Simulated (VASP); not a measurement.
Method: PBE GGA, VASP's PBE PAW potentials (set 64) (plane waves; VASP 6.6.1).

VASP input:

**INCAR**
```
SYSTEM = TaS2
PREC = Accurate; ENCUT = 300; LREAL = F
LASPH = T
EDIFF = 1E-6; NELM = 100; ALGO = Normal
LMAXMIX = 6
ISMEAR = -1; SIGMA = 0.1
GGA = PE
ISIF = 2
LWAVE = F; LCHARG = F
```

**POSCAR**
```
TaS2
6.1945270
  0.5484551121   0.0000000000   0.0000000000
 -0.2742273946   0.4749760555   0.0000000000
  0.0000000000   0.0000000000   1.0000000000
Ta S
1 2
direct
  0.0000000000   0.0000000000   0.0000000000
  0.6666670000   0.3333330000   0.7542800000
  0.3333330000   0.6666670000   0.2457200000
```

**KPOINTS**
```
Automatic mesh
0
G
  9 9 4
0 0 0
```

POTCAR, in this order: Ta_pv S (PBE.64 set). Program: vasp_std.

The resulting files:

OUTCAR:
```
 ion  position               nearest neighbor table
   1  0.000  0.000  0.000-   2 2.48   3 2.48   3 2.48   2 2.48   2 2.48   3 2.48
   2  0.667  0.333  0.754-   1 2.48   1 2.48   1 2.48
   3  0.333  0.667  0.246-   1 2.48   1 2.48   1 2.48
  LATTYP: Found a hexagonal cell.
 ALAT       =     3.3974200000
 C/A-ratio  =     1.8233032713
 Subroutine PRICEL returns:
 Original cell was already a primitive cell.
 Subroutine GETGRP returns: Found 12 space group operations
The static configuration has the point symmetry D_3d.
The dynamic configuration has the point symmetry D_3d.
 Subroutine INISYM returns: Found 12 space group operations
 Subroutine IBZKPT returns following result:
 Found     43 irreducible k-points:

 Following reciprocal coordinates:
            Coordinates               Weight
  0.000000  0.000000  0.000000      1.000000
  0.111111  0.000000  0.000000      6.000000
  0.222222 -0.000000  0.000000      6.000000
  0.333333  0.000000  0.000000      6.000000
  0.444444 -0.000000  0.000000      6.000000
  0.111111  0.111111  0.000000      6.000000
  0.222222  0.111111  0.000000     12.000000
  0.333333  0.111111  0.000000     12.000000
  0.444444  0.111111  0.000000      6.000000
  0.222222  0.222222  0.000000      6.000000
  0.333333  0.222222  0.000000     12.000000
  0.333333  0.333333  0.000000      2.000000
  0.000000  0.000000  0.250000      2.000000
  0.111111  0.000000  0.250000      6.000000
  0.000000  0.111111  0.250000      6.000000
  0.222222 -0.000000  0.250000      6.000000
  0.000000  0.222222  0.250000      6.000000
  0.333333  0.000000  0.250000      6.000000
  0.000000  0.333333  0.250000      6.000000
  0.444444 -0.000000  0.250000      6.000000
  0.000000  0.444444  0.250000      6.000000
  0.111111  0.111111  0.250000     12.000000
...
```

OSZICAR:
```
       N       E                     dE             d eps       ncg     rms          rms(c)
DAV:   1     0.101650425424E+03    0.10165E+03   -0.90782E+03  1402   0.895E+02
DAV:   2    -0.202653312854E+02   -0.12192E+03   -0.12075E+03  1675   0.247E+02
DAV:   3    -0.248040665428E+02   -0.45387E+01   -0.45169E+01  1766   0.487E+01
DAV:   4    -0.248563715783E+02   -0.52305E-01   -0.52190E-01  1672   0.556E+00
DAV:   5    -0.248574060152E+02   -0.10344E-02   -0.10342E-02  1854   0.716E-01    0.197E+01
DAV:   6    -0.232827907709E+02    0.15746E+01   -0.83409E+00  1465   0.183E+01    0.109E+01
DAV:   7    -0.231727441288E+02    0.11005E+00   -0.80593E-01  1529   0.545E+00    0.454E+00
DAV:   8    -0.231609088709E+02    0.11835E-01   -0.13628E-01  1689   0.257E+00    0.836E-01
DAV:   9    -0.231592795520E+02    0.16293E-02   -0.87214E-03  1747   0.681E-01    0.402E-01
DAV:  10    -0.231591895331E+02    0.90019E-04   -0.25928E-03  1696   0.342E-01    0.990E-02
DAV:  11    -0.231592240533E+02   -0.34520E-04   -0.14722E-04  1766   0.837E-02    0.378E-02
DAV:  12    -0.231592577107E+02   -0.33657E-04   -0.44132E-05  1570   0.516E-02    0.219E-02
DAV:  13    -0.231592592425E+02   -0.15318E-05   -0.94300E-06  1836   0.219E-02    0.413E-03
DAV:  14    -0.231592596662E+02   -0.42376E-06   -0.93680E-07  1128   0.685E-03
   1 F= -.23159260E+02 E0= -.23133672E+02  d E =-.511762E-01
```

OUTCAR:
```
------------------------ aborting loop because EDIFF is reached ----------------------------------------
  FORCE on cell =-STRESS in cart. coord.  units (eV):
  Direction    XX          YY          ZZ          XY          YZ          ZX
  --------------------------------------------------------------------------------------
  Total       -0.4649263     -0.4649263      0.2011392     -0.0000002      0.0000000      0.0000000
  in kB      -12.0297737    -12.0297735      5.2043922     -0.0000041      0.0000000      0.0000000
  external PRESSURE =      -6.2850517 kB  Pullay stress =       0.0000000 kB
  volume of cell :       61.92
      direct lattice vectors                 reciprocal lattice vectors
     3.397420000  0.000000000  0.000000000     0.294341000  0.169937757  0.000000000
    -1.698709000  2.942252000  0.000000000     0.000000000  0.339875714  0.000000000
     0.000000000  0.000000000  6.194527000     0.000000000  0.000000000  0.161432826
  FREE ENERGIE OF THE ION-ELECTRON SYSTEM (eV)
  ---------------------------------------------------
  free  energy   TOTEN  =       -23.1592596662 eV

  energy  without entropy=      -23.1080835113  energy(sigma->0) =      -23.13367159
```
(Selected blocks of OUTCAR.)

### OUTCAR
```
 val. band max:        4.7570103671   @ k =   0.3333   0.1111   0.2500

 cond. band min:       4.8155699482   @ k =   0.2222   0.1111   0.0000


 Fermi energy:         4.8098900387

 k-point     1 :       0.0000    0.0000    0.0000
  band No.  band energies     occupation
      1     -30.5584      2.00000
      2     -30.5584      2.00000
      3     -30.5485      2.00000
      4      -9.8921      2.00000
      5      -8.1915      2.00000
      6      -1.7462      2.00000
      7       0.9404      2.00000
      8       0.9405      2.00000
      9       3.2456      2.00000
     10       4.0435      1.99906
     11       4.0435      1.99906
     12       4.9372      0.43735
     13       4.9372      0.43732
     14       5.0163      0.22525
     15       8.6586      0.00000

 k-point     2 :       0.1111    0.0000    0.0000
  band No.  band energies     occupation
      1     -30.5875      2.00000
      2     -30.5650      2.00000
      3     -30.5431      2.00000
      4      -9.7177      2.00000
      5      -8.1831      2.00000
      6      -1.5299      2.00000
      7       0.6111      2.00000
      8       1.0273      2.00000
      9       2.8534      2.00000
     10       3.3881      2.00000
     11       3.4667      2.00000
     12       4.8554      0.77625
     13       5.5050      0.00191
     14       5.5446      0.00129
     15       8.3567      0.00000

 k-point     3 :       0.2222   -0.0000    0.0000
  band No.  band energies     occupation
      1     -30.6607      2.00000
      2     -30.5821      2.00000
      3     -30.5294      2.00000
      4      -9.2461      2.00000
      5      -8.1578      2.00000
      6      -0.9589      2.00000
      7       0.1359      2.00000
      8       1.1132      2.00000
      9       1.1697      2.00000
     10       2.8691      2.00000
     11       3.1450      2.00000
     12       4.4818      1.92756
     13       6.1286      0.00000
     14       6.2273      0.00000
     15       8.6254      0.00000
...
```

At this cut-off the stress carries a Pulay error, which pulls relaxed volumes low. Unless said otherwise, spin-orbit coupling is left out, though it shifts the bands of the heavy elements here.

The structure comes from a computed database's TaS2 entry; how it stands against other phases isn't given here. The cell was not relaxed at this level, and its volume differs by -5.9 % from the start's. The electron count is odd and the run is not spin-polarised, which forces a metal.
